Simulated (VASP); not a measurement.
These are revPBE GGA, VASP's PBE PAW potentials (set 64) (plane waves; VASP) values and carry that method's errors.

Input for VASP

**INCAR**
```
SYSTEM  =  GaSb
PREC  =  Accurate; ENCUT  =  520; LREAL  =  .FALSE.
LASPH  =  .TRUE.; ICHARG  =  11
EDIFF  =  1E-7; NELM  =  100; ALGO  =  Normal
LMAXMIX  =  4
ISMEAR  =  0; SIGMA  =  0.05
GGA  =  RE
LWAVE  =  .FALSE.; LCHARG  =  .FALSE.; LORBIT  =  11
```

### POSCAR
```
GaSb
6.2652010
  0.0000000000   0.5000000316   0.5000000316
  0.5000000316   0.0000000000   0.5000000316
  0.5000000316   0.5000000316   0.0000000000
Ga Sb
1 1
Cart
  0.0000000000   0.0000000000   0.0000000000
  0.2500000158   0.2500000158   0.2500000158
```

**KPOINTS**
```
k-points along high-symmetry lines
15
Line-mode
Reciprocal
  0.000000   0.000000   0.000000 ! GAMMA
 -0.500000  -0.500000   0.000000 ! X

 -0.500000  -0.500000   0.000000 ! X
 -0.375000  -0.375000   0.250000 ! U

 -0.375000  -0.000000   0.375000 ! K
  0.000000   0.000000   0.000000 ! GAMMA

  0.000000   0.000000   0.000000 ! GAMMA
 -0.000000  -0.000000   0.500000 ! L

 -0.000000  -0.000000   0.500000 ! L
 -0.500000  -0.250000   0.250000 ! W

 -0.500000  -0.250000   0.250000 ! W
 -0.500000  -0.500000   0.000000 ! X
```

POTCAR, in this order: Ga_d Sb (PBE.64 set). Program: vasp_std. Read from the step before: CHGCAR.

Output of the run:

File OSZICAR:
```
       N       E                     dE             d eps       ncg     rms          rms(c)
DAV:   1     0.800040087747E+02    0.80004E+02   -0.88821E+03  2340   0.167E+03
DAV:   2     0.500855186309E+00   -0.79503E+02   -0.76891E+02  2520   0.311E+02
DAV:   3    -0.531577223476E+01   -0.58166E+01   -0.56939E+01  2980   0.722E+01
DAV:   4    -0.542133586846E+01   -0.10556E+00   -0.10532E+00  2763   0.107E+01
DAV:   5    -0.542419531082E+01   -0.28594E-02   -0.28591E-02  3017   0.155E+00
DAV:   6    -0.542433593640E+01   -0.14063E-03   -0.14062E-03  3229   0.291E-01
DAV:   7    -0.542433680317E+01   -0.86677E-06   -0.86732E-06  3081   0.239E-02
DAV:   8    -0.542433681297E+01   -0.98044E-08   -0.10053E-07  2265   0.291E-03
   1 F= -.54243368E+01 E0= -.54228304E+01  d E =-.301274E-02
```

### OUTCAR
```
 val. band max:        4.2482039371   @ k =   0.0000   0.0000   0.0000

 cond. band min:       4.5235225358   @ k =   0.0000   0.0000   0.0357



 k-point     1 :       0.0000    0.0000    0.0000
  band No.  band energies     occupation
      1     -10.6634      2.00000
      2     -10.6634      2.00000
      3     -10.6634      2.00000
      4     -10.6240      2.00000
      5     -10.6240      2.00000
      6      -6.7295      2.00000
      7       3.8624      2.00000
      8       4.2482      1.43935
      9       4.2482      1.43932
     10       4.2482      1.43932
     11       7.0539      0.00000
     12       7.0539      0.00000
     13       7.0539      0.00000

 k-point     2 :      -0.0357   -0.0357    0.0000
  band No.  band energies     occupation
      1     -10.6639      2.00000
      2     -10.6632      2.00000
      3     -10.6632      2.00000
      4     -10.6240      2.00000
      5     -10.6239      2.00000
      6      -6.7135      2.00000
      7       3.4658      2.00000
      8       4.1845      1.98289
      9       4.1845      1.98289
     10       4.6335      0.00000
     11       7.0052      0.00000
     12       7.1390      0.00000
     13       7.1390      0.00000

 k-point     3 :      -0.0714   -0.0714    0.0000
  band No.  band energies     occupation
      1     -10.6653      2.00000
      2     -10.6625      2.00000
      3     -10.6625      2.00000
      4     -10.6243      2.00000
      5     -10.6238      2.00000
      6      -6.6654      2.00000
      7       2.9228      2.00000
      8       4.0143      2.00000
      9       4.0143      2.00000
     10       5.1335      0.00000
     11       6.8830      0.00000
     12       7.3731      0.00000
     13       7.3731      0.00000

 k-point     4 :      -0.1071   -0.1071    0.0000
  band No.  band energies     occupation
      1     -10.6675      2.00000
      2     -10.6614      2.00000
      3     -10.6614      2.00000
      4     -10.6247      2.00000
...
```

The density is held fixed in this step, so its total energy and stress have no physical meaning. Unless said otherwise, spin-orbit coupling is left out, though it shifts the bands of the heavy elements here.

The gap here is zero: with 18 electrons, nine bands are filled, and bands 9 and 10 touch at Γ at 4.2482 eV. The "cond. band min" line skips the partly filled level at Γ, so its distance from the "val. band max" is no band gap. The single s-like level (band 7, 3.8624 eV) has fallen below the threefold valence top, an inverted order. Real GaSb is a semiconductor with a direct gap, which this calculation misses.

The compound is GaSb in the zinc blende structure. It was relaxed first, which changed the volume by +8 %.
